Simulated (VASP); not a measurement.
Computed with PBE GGA, VASP's PBE PAW potentials (set 64) (plane waves; VASP).

VASP input:

File KPOINTS:
```
Automatic mesh
0
Gamma
11 11 11
0 0 0
```

### INCAR
```
SYSTEM = Cr
PREC = Accurate; ENCUT = 530; LREAL = .FALSE.
LASPH = .TRUE.
EDIFF = 1E-7; NELM = 100; ALGO = Normal
LMAXMIX = 4
ISMEAR = 1; SIGMA = 0.1
GGA = PE
MAGMOM = 1.0 -1.0
ISPIN = 2
IBRION = 6; NSW = 1; ISIF = 3
POTIM = 0.015; NFREE = 2
LWAVE = .FALSE.; LCHARG = .FALSE.; LORBIT = 10
```

File POSCAR:
```
Cr
5.7146330
  0.5000000274   0.0000000000   0.0000000000
  0.0000000000   0.5000000274   0.0000000000
  0.0000000000   0.0000000000   0.5000000274
Cr
2
Direct
  0.0000000000   0.0000000000   0.0000000000
  0.5000000000   0.5000000000   0.5000000000
```

POTCAR, in this order: Cr_pv (PBE.64 set). Program: vasp_std.

The resulting files:

### OSZICAR
```
...
DAV:  10    -0.190628243255E+02   -0.39999E-06   -0.29003E-06 30064   0.114E-02    0.210E-03
DAV:  11    -0.190628243361E+02   -0.10612E-07   -0.83466E-07 22000   0.520E-03
   8 F= -.19062824E+02 E0= -.19063004E+02  d E =0.540469E-03  mag=     0.0000
       N       E                     dE             d eps       ncg     rms          rms(c)
DAV:   1    -0.191624191433E+02   -0.99595E-01   -0.21506E+00 26544   0.138E+01    0.222E+00
DAV:   2    -0.190854443836E+02    0.76975E-01   -0.12235E-01 27680   0.391E+00    0.111E+00
DAV:   3    -0.190626806606E+02    0.22764E-01   -0.85431E-02 32800   0.209E+00    0.399E-01
DAV:   4    -0.190628830082E+02   -0.20235E-03   -0.33023E-03 26768   0.773E-01    0.198E-01
DAV:   5    -0.190628222725E+02    0.60736E-04   -0.29196E-04 36416   0.220E-01    0.101E-01
DAV:   6    -0.190628226366E+02   -0.36412E-06   -0.85813E-05 30064   0.119E-01    0.176E-02
DAV:   7    -0.190628242421E+02   -0.16055E-05   -0.70461E-06 31392   0.284E-02    0.896E-03
DAV:   8    -0.190628242794E+02   -0.37286E-07   -0.10897E-06 33776   0.970E-03    0.381E-03
DAV:   9    -0.190628242645E+02    0.14915E-07   -0.35234E-07 17072   0.401E-03
   9 F= -.19062824E+02 E0= -.19063004E+02  d E =0.540402E-03  mag=     0.0000
       N       E                     dE             d eps       ncg     rms          rms(c)
DAV:   1    -0.191108171944E+02   -0.47993E-01   -0.18747E+00 25456   0.134E+01    0.135E+00
DAV:   2    -0.190785492283E+02    0.32268E-01   -0.67615E-02 29136   0.320E+00    0.741E-01
DAV:   3    -0.190632178659E+02    0.15331E-01   -0.48165E-02 33328   0.162E+00    0.249E-01
DAV:   4    -0.190630323814E+02    0.18548E-03   -0.21886E-03 31136   0.630E-01    0.134E-01
DAV:   5    -0.190628060705E+02    0.22631E-03   -0.74625E-04 34976   0.285E-01    0.586E-02
DAV:   6    -0.190628292598E+02   -0.23189E-04   -0.15532E-04 35808   0.107E-01    0.943E-03
DAV:   7    -0.190628179922E+02    0.11268E-04   -0.71199E-06 27312   0.306E-02    0.618E-03
DAV:   8    -0.190628238367E+02   -0.58446E-05   -0.87381E-07 32176   0.902E-03    0.159E-03
DAV:   9    -0.190628244112E+02   -0.57449E-06   -0.10120E-07 12400   0.294E-03    0.548E-04
DAV:  10    -0.190628240624E+02    0.34885E-06   -0.28036E-08 12048   0.130E-03    0.300E-04
DAV:  11    -0.190628243019E+02   -0.23952E-06   -0.13805E-08 11872   0.906E-04    0.154E-04
DAV:  12    -0.190628242287E+02    0.73242E-07   -0.61257E-09 11808   0.483E-04
  10 F= -.19062824E+02 E0= -.19063004E+02  d E =0.539702E-03  mag=    -0.0000
       N       E                     dE             d eps       ncg     rms          rms(c)
DAV:   1    -0.191626193005E+02   -0.99795E-01   -0.22027E+00 25968   0.140E+01    0.223E+00
DAV:   2    -0.190853039820E+02    0.77315E-01   -0.12364E-01 27104   0.392E+00    0.111E+00
DAV:   3    -0.190626508750E+02    0.22653E-01   -0.82369E-02 32992   0.205E+00    0.433E-01
DAV:   4    -0.190628836157E+02   -0.23274E-03   -0.31447E-03 26336   0.740E-01    0.196E-01
DAV:   5    -0.190628219600E+02    0.61656E-04   -0.27819E-04 35840   0.219E-01    0.981E-02
DAV:   6    -0.190628226021E+02   -0.64206E-06   -0.81750E-05 29808   0.120E-01    0.171E-02
DAV:   7    -0.190628242154E+02   -0.16133E-05   -0.68335E-06 31680   0.283E-02    0.918E-03
DAV:   8    -0.190628242433E+02   -0.27891E-07   -0.89576E-07 31824   0.856E-03
  11 F= -.19062824E+02 E0= -.19063004E+02  d E =0.540744E-03  mag=    -0.0000
       N       E                     dE             d eps       ncg     rms          rms(c)
DAV:   1    -0.191127773177E+02   -0.49953E-01   -0.19004E+00 25264   0.133E+01    0.134E+00
DAV:   2    -0.190798390794E+02    0.32938E-01   -0.64911E-02 28752   0.314E+00    0.739E-01
DAV:   3    -0.190637870986E+02    0.16052E-01   -0.44920E-02 33184   0.159E+00    0.249E-01
DAV:   4    -0.190631588898E+02    0.62821E-03   -0.20817E-03 30400   0.609E-01    0.134E-01
DAV:   5    -0.190629328710E+02    0.22602E-03   -0.71735E-04 35312   0.267E-01    0.595E-02
DAV:   6    -0.190628554027E+02    0.77468E-04   -0.14430E-04 35840   0.103E-01    0.117E-02
DAV:   7    -0.190627943497E+02    0.61053E-04   -0.85413E-06 28400   0.305E-02    0.728E-03
DAV:   8    -0.190628237825E+02   -0.29433E-04   -0.25130E-06 31376   0.121E-02    0.228E-03
DAV:   9    -0.190628253256E+02   -0.15432E-05   -0.62693E-07 23536   0.525E-03    0.143E-03
DAV:  10    -0.190628232096E+02    0.21161E-05   -0.42556E-07 19728   0.382E-03    0.824E-04
DAV:  11    -0.190628251872E+02   -0.19776E-05   -0.20594E-07 14720   0.259E-03    0.258E-04
DAV:  12    -0.190628240842E+02    0.11030E-05   -0.22620E-08 11776   0.114E-03    0.105E-04
DAV:  13    -0.190628242865E+02   -0.20224E-06   -0.44547E-09 11760   0.584E-04    0.137E-04
DAV:  14    -0.190628242111E+02    0.75402E-07   -0.40513E-09 11728   0.397E-04
  12 F= -.19062824E+02 E0= -.19063004E+02  d E =0.539652E-03  mag=    -0.0000
       N       E                     dE             d eps       ncg     rms          rms(c)
DAV:   1    -0.191623481310E+02   -0.99524E-01   -0.21955E+00 25472   0.142E+01    0.221E+00
DAV:   2    -0.190854956796E+02    0.76852E-01   -0.12199E-01 26944   0.394E+00    0.111E+00
DAV:   3    -0.190626860310E+02    0.22810E-01   -0.85132E-02 32736   0.209E+00    0.395E-01
DAV:   4    -0.190628850313E+02   -0.19900E-03   -0.32876E-03 26896   0.767E-01    0.195E-01
DAV:   5    -0.190628230657E+02    0.61966E-04   -0.28384E-04 36048   0.218E-01    0.987E-02
DAV:   6    -0.190628224501E+02    0.61568E-06   -0.81437E-05 30080   0.116E-01    0.186E-02
DAV:   7    -0.190628242111E+02   -0.17611E-05   -0.68969E-06 31792   0.280E-02    0.900E-03
DAV:   8    -0.190628242497E+02   -0.38587E-07   -0.91786E-07 33152   0.935E-03
  13 F= -.19062824E+02 E0= -.19063005E+02  d E =0.540774E-03  mag=    -0.0000
       N       E                     dE             d eps       ncg     rms          rms(c)
DAV:   1    -0.190636863594E+02   -0.86215E-03   -0.24369E+00 10248   0.356E+01    0.871E-01
DAV:   2    -0.190770114386E+02   -0.13325E-01   -0.31604E-01  8160   0.648E+00    0.522E-01
DAV:   3    -0.190659045646E+02    0.11107E-01   -0.24664E-02 11752   0.165E+00    0.227E-01
DAV:   4    -0.190638437281E+02    0.20608E-02   -0.45311E-03 12976   0.675E-01    0.916E-02
DAV:   5    -0.190639591199E+02   -0.11539E-03   -0.25675E-04  8936   0.245E-01    0.365E-02
DAV:   6    -0.190639411341E+02    0.17986E-04   -0.32821E-05 13088   0.999E-02    0.154E-02
DAV:   7    -0.190639248481E+02    0.16286E-04   -0.38438E-06 10032   0.239E-02    0.604E-03
DAV:   8    -0.190639302051E+02   -0.53571E-05   -0.22880E-06 10720   0.194E-02    0.231E-03
DAV:   9    -0.190639272586E+02    0.29465E-05   -0.35389E-07  7512   0.561E-03    0.126E-03
DAV:  10    -0.190639275563E+02   -0.29770E-06   -0.11518E-07  4408   0.259E-03    0.841E-04
DAV:  11    -0.190639278991E+02   -0.34281E-06   -0.28348E-07  6280   0.296E-03    0.389E-04
DAV:  12    -0.190639275113E+02    0.38786E-06   -0.56688E-08  4152   0.142E-03    0.139E-04
DAV:  13    -0.190639276618E+02   -0.15052E-06   -0.83406E-09  4080   0.805E-04    0.928E-05
DAV:  14    -0.190639276338E+02    0.28035E-07   -0.37915E-09  4176   0.403E-04
  14 F= -.19063928E+02 E0= -.19064094E+02  d E =0.500379E-03  mag=     0.0000
       N       E                     dE             d eps       ncg     rms          rms(c)
DAV:   1    -0.190149459515E+02    0.48982E-01   -0.47137E+00 10504   0.550E+01    0.553E-01
DAV:   2    -0.190632582241E+02   -0.48312E-01   -0.47650E-01  8192   0.703E+00    0.300E-01
DAV:   3    -0.190642352115E+02   -0.97699E-03   -0.11920E-02 12144   0.112E+00    0.164E-01
DAV:   4    -0.190639153696E+02    0.31984E-03   -0.12315E-03 11704   0.664E-01    0.723E-02
DAV:   5    -0.190639352553E+02   -0.19886E-04   -0.17376E-04 10080   0.182E-01    0.229E-02
DAV:   6    -0.190639288157E+02    0.64396E-05   -0.18438E-05 11280   0.822E-02    0.137E-02
DAV:   7    -0.190639276534E+02    0.11623E-05   -0.53875E-06 12248   0.450E-02    0.306E-03
DAV:   8    -0.190639276375E+02    0.15891E-07   -0.74610E-07  8776   0.987E-03
  15 F= -.19063928E+02 E0= -.19064094E+02  d E =0.500036E-03  mag=     0.0000
```

OUTCAR:
```
------------------------ aborting loop because EDIFF is reached ----------------------------------------
  FORCE on cell =-STRESS in cart. coord.  units (eV):
  Direction    XX          YY          ZZ          XY          YZ          ZX
  --------------------------------------------------------------------------------------
  Total        0.2341031      0.2329381      0.2329381      0.0000000      0.0000000      0.0000000
  in kB       16.0783904     15.9983770     15.9983770      0.0000000      0.0000000      0.0000000
  external PRESSURE =      16.0250481 kB  Pullay stress =       0.0000000 kB
  volume of cell :       23.33
      direct lattice vectors                 reciprocal lattice vectors
     2.857316657  0.000000000  0.000000000     0.349978711  0.000000000  0.000000000
     0.000000000  2.857316657  0.000000000     0.000000000  0.349978711  0.000000000
     0.000000000  0.000000000  2.857316657     0.000000000  0.000000000  0.349978711
 POSITION                                       TOTAL-FORCE (eV/Angst)
 -----------------------------------------------------------------------------------
     -0.01500      0.00000      0.00000         0.092061      0.000000      0.000000
      1.42866      1.42866      1.42866        -0.092061      0.000000     -0.000000
 -----------------------------------------------------------------------------------
    total drift:                               -0.007712      0.000000     -0.000003
  FREE ENERGIE OF THE ION-ELECTRON SYSTEM (eV)
  ---------------------------------------------------
  free  energy   TOTEN  =       -19.0639276375 eV

  energy  without entropy=      -19.0644276735  energy(sigma->0) =      -19.06409432

   1 f  =    7.591352 THz    47.697874 2PiTHz  253.220263 cm-1    31.395297 meV
             X         Y         Z           dx          dy          dz
      0.000000  0.000000  0.000000     0.000000    0.000000    0.707107
      1.428658  1.428658  1.428658    -0.000000    0.000000   -0.707107

   2 f  =    7.591352 THz    47.697874 2PiTHz  253.220263 cm-1    31.395297 meV
             X         Y         Z           dx          dy          dz
      0.000000  0.000000  0.000000     0.685994    0.171499    0.000000
      1.428658  1.428658  1.428658    -0.685994   -0.171499    0.000000

   3 f  =    7.591352 THz    47.697874 2PiTHz  253.220263 cm-1    31.395297 meV
             X         Y         Z           dx          dy          dz
      0.000000  0.000000  0.000000     0.171499   -0.685994    0.000000
      1.428658  1.428658  1.428658    -0.171499    0.685994    0.000000

   4 f  =    0.000000 THz     0.000000 2PiTHz    0.000001 cm-1     0.000000 meV
             X         Y         Z           dx          dy          dz
      0.000000  0.000000  0.000000     0.366951    0.604439    0.000000
      1.428658  1.428658  1.428658     0.366951    0.604439    0.000000

   5 f  =    0.000000 THz     0.000000 2PiTHz    0.000000 cm-1     0.000000 meV
             X         Y         Z           dx          dy          dz
      0.000000  0.000000  0.000000     0.000000    0.000000    0.707107
      1.428658  1.428658  1.428658    -0.000000    0.000000    0.707107

   6 f/i=    0.000000 THz     0.000000 2PiTHz    0.000001 cm-1     0.000000 meV
             X         Y         Z           dx          dy          dz
      0.000000  0.000000  0.000000     0.604439   -0.366951    0.000000
      1.428658  1.428658  1.428658     0.604439   -0.366951    0.000000

 ELASTIC MODULI CONTR FROM IONIC RELAXATION (kBar)
 Direction    XX          YY          ZZ          XY          YZ          ZX
 --------------------------------------------------------------------------------
 XX           0.0000      0.0000      0.0000      0.0000      0.0000      0.0000
 YY           0.0000      0.0000      0.0000      0.0000      0.0000      0.0000
 ZZ           0.0000      0.0000      0.0000      0.0000      0.0000      0.0000
 XY           0.0000      0.0000      0.0000      0.0000      0.0000      0.0000
 YZ           0.0000      0.0000      0.0000      0.0000      0.0000      0.0000
 ZX           0.0000      0.0000      0.0000      0.0000      0.0000      0.0000
 --------------------------------------------------------------------------------

 TOTAL ELASTIC MODULI (kBar)
 Direction    XX          YY          ZZ          XY          YZ          ZX
 --------------------------------------------------------------------------------
 XX        4689.1865    637.6962    637.6962     -0.0000      0.0000      0.0000
 YY         637.6962   4689.1865    637.6962      0.0000     -0.0000      0.0000
 ZZ         637.6962    637.6962   4689.1865      0.0000      0.0000      0.0000
 XY          -0.0000      0.0000      0.0000   1107.8987      0.0000      0.0000
 YZ           0.0000     -0.0000      0.0000      0.0000   1107.8987      0.0000
 ZX           0.0000      0.0000      0.0000      0.0000      0.0000   1107.8987
 --------------------------------------------------------------------------------
```
(Selected blocks of OUTCAR.)

Finite-difference elastic constants of metals are sensitive to mesh and smearing; shear constants can be off by tens of GPa.

The compound is Cr in the bcc, AFM order structure. It was relaxed first, but at the settings of this run the cell is still under a pressure of about 16 kB, so the elastic constants are not those of the zero-pressure volume.
